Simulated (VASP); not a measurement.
Given:

```xyz
3
Lattice="0.0000 3.4039 3.4039 3.4039 0.0000 3.4039 3.4039 3.4039 0.0000" Properties=species:S:1:pos:R:3 pbc="T T T"
Mg     1.7019     1.7019     1.7019
Mg     5.1058     5.1058     5.1058
Sn     0.0000     0.0000     0.0000
```

All values below come from PBE GGA, VASP's PBE PAW potentials (set 64) (plane waves; VASP). Numerical set-up: 480 eV cut-off, 8×8×8 Γ-centred mesh, first-order Methfessel-Paxton smearing of 0.10 eV, potentials Mg Sn_d.

Stress in GPa, positive for a compressed cell; the cube axes lie along x, y and z, and the ions stay on their sites.

```
strain                                      σxx    σyy    σzz
----------------------------------------  -----  -----  -----
none                                       0.05   0.05   0.05
εxx = +1.0 %, εyy = +1.0 %, εzz = +1.0 %  -1.15  -1.15  -1.15
εyy = -1.0 %, εzz = -1.0 %                 0.59   1.08   1.08
```

### Question
Fit C11 and C12 to these rows, and predict the stress for εyy = +4.0 %, εzz = +4.0 %.

### Answer
Least squares on Δσ_i = −C11 ε_i − C12 (ε_j + ε_k) over all components shown gives C11 = 74 GPa and C12 = 25 GPa, and so σxx, σyy, σzz = -1.93, -3.89, -3.89 GPa. The run gave -1.79, -3.12, -3.12 GPa; the difference holds the non-linear terms and numerical noise.

Left out are shears, moved atoms, failed runs and, from the fit, strains over 2.5 %.

The compound is Mg2Sn in the antifluorite structure.
